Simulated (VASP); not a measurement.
Consider the following.

```xyz
2
Lattice="2.7868 0.0000 0.0000 0.0000 2.7868 0.0000 0.0000 0.0000 2.7868" Properties=species:S:1:pos:R:3 pbc="T T T"
Fe     0.0000     0.0000     0.0000
Co     1.3934     1.3934     1.3934
```

Calculation: PBE GGA, VASP's PBE PAW potentials (set 64) (plane waves; VASP). Run with 300 eV cut-off, 16×16×16 Γ-centred mesh, Gaussian smearing of 0.050 eV, potentials Fe Co.

At this cut-off the stress carries a Pulay error, which pulls relaxed volumes low. The run has a spin-polarised start.

Q: Give the stress tensor in GPa (positive for a compressed cell).

A: 
```
12.22   0.00   0.00
 0.00  12.22   0.00
 0.00   0.00  12.22
```
The pressure is its mean diagonal, 12.22 GPa.

The structure comes from a computed database's FeCo entry; how it stands against other phases isn't given here. The cell was not relaxed at this level.
